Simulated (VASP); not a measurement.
All values below come from PBE GGA, VASP's PBE PAW potentials (set 64) (plane waves; VASP).

Input for VASP

### POSCAR
```
Ge62P
1
   11.5673955216     0.0000000000     0.0000000000
    0.0000000000    11.5673955216     0.0000000000
    0.0000000000     0.0000000000    11.5673955216
Ge P
62 1
Direct
  0.4969589306   0.0014850306   0.0016625274
  0.6267425284   0.1250018764   0.1251031932
  0.7508971655   0.2487886608   0.9990153737
  0.8748044543   0.3729728428   0.1249977396
  0.7508831189   0.9989276048   0.2489736423
  0.8749679815   0.1248003357   0.3730893269
  0.0010967513   0.9987287285   0.9990393063
  0.1268311749   0.1238523090   0.1240111977
  0.2514981115   0.2491193491   0.0011022024
  0.3798653092   0.3739544106   0.1280103740
  0.5008823828   0.4990025743   0.0001888471
  0.6259669753   0.6199837755   0.1280336535
  0.7507909426   0.7483616621   0.0011639471
  0.8759497944   0.8731185367   0.1240532324
  0.2515347232   0.0009718882   0.2493023349
  0.3799079149   0.1278576176   0.3740624337
  0.5114893912   0.2558910096   0.2558417325
  0.7441775230   0.4883746799   0.2559083795
  0.8720713419   0.6199808799   0.3740873082
  0.5008842384   0.0000817755   0.4992517234
  0.6261227054   0.1277120138   0.6202481410
  0.7444270886   0.2554644482   0.4887251113
  0.8721685438   0.3738416566   0.6202199607
  0.7508724367   0.0008096524   0.7486712540
  0.8760755609   0.1237496947   0.8733635044
  0.9982987817   0.5027845566   0.0016503291
  0.1273115177   0.6228864044   0.1272444402
  0.2486422652   0.7511748728   0.0022830764
  0.3769258407   0.8724307946   0.1272410980
  0.0008670259   0.2488584916   0.2489214075
  0.1258597795   0.3730180127   0.3731873874
  0.2530996690   0.4985313440   0.2538758992
  0.3770679109   0.6228035145   0.3829462624
  0.5012698353   0.7467055202   0.2538700503
  0.6267474787   0.8739766279   0.3732458374
  0.9984266168   0.0014398662   0.5030231040
  0.1274571918   0.1270222696   0.6230923553
  0.2531080143   0.2536074293   0.4986132668
  0.3770524508   0.3826822684   0.6228796469
  0.6170716340   0.6227657506   0.6229167497
  0.7461395207   0.7466818150   0.4986612636
  0.8728054755   0.8723906450   0.6230690159
  0.2486367736   0.0021467219   0.7514529458
  0.3769906155   0.1271268466   0.8726239837
  0.5013840945   0.2536737267   0.7467389479
  0.6267433346   0.3731106050   0.8740213534
  0.7461793247   0.4985014733   0.7467682588
  0.8727094233   0.6229006227   0.8726069439
  0.9988792023   0.7484453820   0.2492461004
  0.1240492568   0.8758260031   0.3753409924
  0.9998989915   0.4989708714   0.4992143584
  0.1229251191   0.6255555741   0.6257189253
  0.2478014684   0.7521314374   0.5038620653
  0.3743033555   0.8770748958   0.6257446405
  0.9989814380   0.2489881720   0.7486606270
  0.1240795803   0.3751792445   0.8760315818
  0.2478276401   0.5036746145   0.7522142238
  0.3743382324   0.6255462585   0.8771739507
  0.4961538483   0.7521065588   0.7522206257
  0.6246440291   0.8757339165   0.8760709524
  0.9977429962   0.7511744922   0.7513918009
  0.1260749853   0.8738017395   0.8739817334
  0.4946861927   0.5051866467   0.5053283509
```

KPOINTS:
```
Automatic mesh
0
Gamma
1 1 1
0 0 0
```

### INCAR
```
! general
SYSTEM     = Ge62P
PREC       = Normal
ENCUT      = 400
LREAL      = Auto
LASPH      = T
ISYM       = 0

! electronic loop
EDIFF      = 1E-6
NELM       = 100
NELMIN     = 4
ALGO       = Fast
LMAXMIX    = 4

! smearing
ISMEAR     = 0
SIGMA      = 0.05

! functional
GGA        = PE

! spin
ISPIN      = 2
MAGMOM     = 63*0.0159
NUPDOWN    = 1

! output
LWAVE      = F
LCHARG     = F
LORBIT     = 11

! other
LHYPERFINE = T
```

POTCAR, in this order: Ge P (PBE.64 set). Program: vasp_gam. Read from the step before: WAVECAR.

Output of the run:

**OUTCAR**
```
 ion  position               nearest neighbor table
   1  0.497  0.001  0.002-  44 2.50  29 2.50   2 2.52  60 2.53
   2  0.627  0.125  0.125-   3 2.50   5 2.50   1 2.52  17 2.52
   3  0.751  0.249  0.999-  46 2.49   2 2.50   4 2.50  25 2.51
   4  0.875  0.373  0.125-   3 2.50  30 2.50  26 2.52  18 2.52
   5  0.751  0.999  0.249-  35 2.49   6 2.50   2 2.50  14 2.51
   6  0.875  0.125  0.373-   5 2.50  30 2.50  36 2.52  22 2.52
   7  0.001  0.999  0.999-  62 2.50  25 2.51  14 2.51   8 2.51
   8  0.127  0.124  0.124-   9 2.49  15 2.49   7 2.51  30 2.51
   9  0.251  0.249  0.001-   8 2.49  44 2.51  56 2.53  10 2.54
  10  0.380  0.374  0.128-  11 2.50  32 2.52  17 2.52   9 2.54
  11  0.501  0.499  0.000-  10 2.50  12 2.50  58 2.51  46 2.52
  12  0.626  0.620  0.128-  11 2.50  34 2.52  18 2.52  13 2.54
  13  0.751  0.748  0.001-  14 2.49  48 2.51  60 2.53  12 2.54
  14  0.876  0.873  0.124-  49 2.49  13 2.49   7 2.51   5 2.51
  15  0.252  0.001  0.249-   8 2.49  29 2.51  50 2.53  16 2.54
  16  0.380  0.128  0.374-  20 2.50  38 2.52  17 2.53  15 2.54
  17  0.511  0.256  0.256-   2 2.52  10 2.52  16 2.53
  18  0.744  0.488  0.256-   4 2.52  19 2.52  12 2.52
  19  0.872  0.620  0.374-  51 2.50  41 2.52  18 2.52  49 2.54
  20  0.501  0.000  0.499-  21 2.50  16 2.50  54 2.51  35 2.52
  21  0.626  0.128  0.620-  20 2.50  45 2.52  22 2.52  24 2.54
  22  0.744  0.255  0.489-   6 2.52  21 2.52  23 2.52
  23  0.872  0.374  0.620-  51 2.50  47 2.52  22 2.52  55 2.54
  24  0.751  0.001  0.749-  25 2.49  42 2.51  60 2.53  21 2.54
...
```

### OSZICAR
```
       N       E                     dE             d eps       ncg     rms          rms(c)
DAV:   1    -0.275144027052E+03   -0.27514E+03   -0.13149E-05   816   0.786E-03    0.275E-03
RMM:   2    -0.275144026338E+03    0.71395E-06   -0.32438E-06   497   0.301E-03    0.153E-03
RMM:   3    -0.275144026277E+03    0.60915E-07   -0.13910E-06   467   0.153E-03    0.103E-03
RMM:   4    -0.275144026312E+03   -0.34980E-07   -0.36400E-07   284   0.780E-04
   1 F= -.27514403E+03 E0= -.27513088E+03  d E =-.262879E-01  mag=     1.0000
```

File OUTCAR:
```
------------------------ aborting loop because EDIFF is reached ----------------------------------------
  FORCE on cell =-STRESS in cart. coord.  units (eV):
  Direction    XX          YY          ZZ          XY          YZ          ZX
  --------------------------------------------------------------------------------------
  Total       10.7812882     10.7757554     10.7628930      0.9356766     -0.9653226      0.9766877
  in kB       11.1602644     11.1545370     11.1412226      0.9685668     -0.9992549      1.0110195
  external PRESSURE =      11.1520080 kB  Pullay stress =       0.0000000 kB
  volume of cell :     1547.77
      direct lattice vectors                 reciprocal lattice vectors
    11.567395522  0.000000000  0.000000000     0.086449884  0.000000000  0.000000000
     0.000000000 11.567395522  0.000000000     0.000000000  0.086449884  0.000000000
     0.000000000  0.000000000 11.567395522     0.000000000  0.000000000  0.086449884
 POSITION                                       TOTAL-FORCE (eV/Angst)
 -----------------------------------------------------------------------------------
      5.74852      0.01718      0.01923         0.006082      0.001691      0.002778
      7.24978      1.44595      1.44712        -0.004056     -0.002834     -0.000929
      8.68592      2.87784     11.55601         0.005283     -0.002339     -0.009758
     10.11921      4.31432      1.44590         0.000875     -0.001860      0.003118
      8.68576     11.55499      2.87998         0.002538     -0.006154     -0.005202
     10.12110      1.44361      4.31567         0.003285      0.000288      0.004716
      0.01269     11.55269     11.55628        -0.007456      0.009122      0.008541
      1.46711      1.43265      1.43449         0.011309     -0.007240     -0.005677
      2.90918      2.88166      0.01275        -0.000409      0.008499      0.006941
      4.39405      4.32568      1.48075        -0.005091     -0.001790     -0.006966
      5.79390      5.77216      0.00218        -0.001228      0.002460     -0.006205
      7.24081      7.17160      1.48102         0.003369      0.003303     -0.003906
      8.68470      8.65660      0.01346        -0.012428      0.002537      0.001710
     10.13246     10.09971      1.43497         0.009127     -0.012268     -0.008432
      2.90960      0.01124      2.88378        -0.004740      0.003011      0.005654
      4.39455      1.47898      4.32693         0.004972     -0.003664     -0.004253
      5.91660      2.95999      2.95942         0.006427     -0.001580      0.012622
      8.60820      5.64922      2.96019        -0.005531     -0.005810      0.003806
     10.08759      7.17156      4.32722         0.007376      0.001781     -0.001300
      5.79393      0.00095      5.77504        -0.000739     -0.009486     -0.004209
      7.24261      1.47730      7.17466         0.002476     -0.001354     -0.000845
      8.61108      2.95506      5.65328        -0.004450      0.006617     -0.003171
     10.08872      4.32437      7.17433         0.004722     -0.004060      0.000573
      8.68564      0.00937      8.66018        -0.013717      0.003344      0.001250
     10.13391      1.43146     10.10254         0.005603     -0.004993     -0.013884
     11.54772      5.81591      0.01909        -0.001815     -0.002106     -0.000120
      1.47266      7.20517      1.47189        -0.006593     -0.008768     -0.004071
      2.87614      8.68914      0.02641         0.015662     -0.017775      0.008329
      4.36005     10.09175      1.47185         0.005567      0.008298     -0.001221
      0.01003      2.87864      2.87937         0.005690     -0.005552     -0.004814
      1.45587      4.31485      4.31681        -0.005353      0.005085      0.003367
      2.92770      5.76671      2.93668        -0.005797      0.003239     -0.004794
      4.36169      7.20421      4.42969        -0.009718      0.005144     -0.001193
      5.79839      8.63744      2.93662         0.003604      0.006819     -0.001996
      7.24984     10.10963      4.31748        -0.005850     -0.001177      0.004899
     11.54920      0.01666      5.81867        -0.005516      0.002893     -0.004527
      1.47435      1.46932      7.20756        -0.010366     -0.001074     -0.007687
      2.92780      2.93358      5.76766        -0.005440     -0.000156      0.003064
      4.36151      4.42664      7.20510        -0.007713      0.002052      0.004284
      7.13791      7.20378      7.20552         0.003221      0.010460      0.008749
      8.63089      8.63716      5.76821         0.002205      0.008395      0.001994
     10.09609     10.09129      7.20729         0.002395      0.006510     -0.007490
      2.87608      0.02483      8.69235         0.019596      0.004805     -0.017624
      4.36080      1.47053     10.09399         0.009353     -0.000257      0.005854
      5.79971      2.93434      8.63782        -0.001888     -0.007756      0.012633
      7.24979      4.31592     10.11015        -0.000892      0.000840      0.003559
      8.63135      5.76636      8.63816         0.002075      0.003069      0.010150
     10.09498      7.20534     10.09379         0.008327     -0.009513      0.008810
     11.55443      8.65756      2.88313        -0.002250     -0.001416      0.010262
      1.43493     10.13103      4.34172         0.000626      0.002084      0.003729
     11.56623      5.77179      5.77461         0.007270      0.000268     -0.002500
      1.42192      7.23605      7.23794         0.002039     -0.001072     -0.001328
      2.86642      8.70020      5.82837        -0.003403      0.003679      0.004859
      4.32971     10.14547      7.23824         0.001851     -0.006542     -0.002751
     11.55561      2.88014      8.66005        -0.005410      0.010693      0.000771
      1.43528      4.33985     10.13340        -0.002374      0.006653     -0.000012
      2.86672      5.82620      8.70116        -0.003418      0.005503      0.005916
      4.33012      7.23594     10.14662         0.001903     -0.002729     -0.004699
      5.73921      8.69991      8.70123        -0.004241      0.001792      0.004569
      7.22550     10.12996     10.13386        -0.000936      0.006252      0.001251
     11.54129      8.68913      8.69165        -0.006268     -0.016625     -0.018498
      1.45836     10.10761     10.10969         0.001676     -0.006221     -0.003698
      5.72223      5.84369      5.84533        -0.011415      0.006986      0.005003
 -----------------------------------------------------------------------------------
    total drift:                                0.017169     -0.038465     -0.019377
  FREE ENERGIE OF THE ION-ELECTRON SYSTEM (eV)
  ---------------------------------------------------
  free  energy   TOTEN  =      -275.1440263123 eV

  energy  without entropy=     -275.1177384047  energy(sigma->0) =     -275.13088236

 total charge

# of ion       s       p       d       tot
------------------------------------------
    1        1.152   1.177   0.052   2.380
    2        1.146   1.201   0.050   2.397
    3        1.145   1.211   0.051   2.407
    4        1.146   1.201   0.050   2.397
    5        1.145   1.211   0.051   2.407
    6        1.146   1.201   0.050   2.397
    7        1.148   1.196   0.050   2.394
    8        1.137   1.209   0.052   2.398
    9        1.137   1.184   0.051   2.372
   10        1.143   1.184   0.049   2.376
   11        1.145   1.205   0.050   2.400
   12        1.143   1.184   0.049   2.376
   13        1.137   1.184   0.051   2.372
   14        1.137   1.210   0.052   2.399
   15        1.137   1.184   0.051   2.372
   16        1.143   1.184   0.049   2.376
   17        1.204   1.044   0.038   2.286
   18        1.204   1.044   0.038   2.286
   19        1.143   1.184   0.049   2.376
   20        1.145   1.205   0.050   2.400
   21        1.143   1.184   0.049   2.376
...
```
(Selected blocks of OUTCAR.)

OUTCAR:
```
 val. band max:        3.0813575030   @ k =   0.0000   0.0000   0.0000

 cond. band min:       3.1184598435   @ k =   0.0000   0.0000   0.0000


 Fermi energy:         3.1043444998

 spin component 1

 k-point     1 :       0.0000    0.0000    0.0000
  band No.  band energies     occupation
      1      -9.1559      1.00000
      2      -8.5829      1.00000
      3      -8.1690      1.00000
      4      -8.1688      1.00000
      5      -8.1497      1.00000
      6      -8.1493      1.00000
      7      -8.0935      1.00000
      8      -7.7826      1.00000
      9      -7.3981      1.00000
     10      -7.3975      1.00000
     11      -7.3807      1.00000
     12      -7.3729      1.00000
     13      -7.3727      1.00000
     14      -7.3510      1.00000
     15      -7.3507      1.00000
     16      -7.3415      1.00000
     17      -7.3411      1.00000
     18      -7.3281      1.00000
     19      -7.2843      1.00000
     20      -7.2404      1.00000
     21      -7.1424      1.00000
     22      -7.1417      1.00000
     23      -6.6944      1.00000
     24      -5.7180      1.00000
     25      -5.5443      1.00000
     26      -5.5437      1.00000
     27      -5.5078      1.00000
     28      -5.5074      1.00000
     29      -5.5050      1.00000
     30      -5.4813      1.00000
     31      -5.4695      1.00000
     32      -5.4692      1.00000
     33      -5.4235      1.00000
     34      -5.3956      1.00000
     35      -5.3951      1.00000
     36      -5.3830      1.00000
     37      -5.3826      1.00000
     38      -5.3727      1.00000
     39      -5.2730      1.00000
     40      -5.2724      1.00000
     41      -4.4707      1.00000
     42      -4.1646      1.00000
     43      -4.1642      1.00000
     44      -4.1179      1.00000
     45      -3.9443      1.00000
     46      -3.3551      1.00000
     47      -3.3549      1.00000
     48      -3.3124      1.00000
     49      -3.2776      1.00000
...
```

The supercell is sampled at Γ alone, which is coarse: total energies, pressure and levels can be off, energies of defects by several tenths of an eV.

The cell is a neutral supercell with a defect, built from Ge (diamond): P_Ge-vac_Ge, a phosphorus atom on a Ge site next to a vacancy. PBE all but closes germanium's gap, and here the unpaired electron spreads over the whole cell instead of sitting on the vacancy's dangling bonds. The small gap between the printed band edges and the spin state are thus no guide to the real defect.
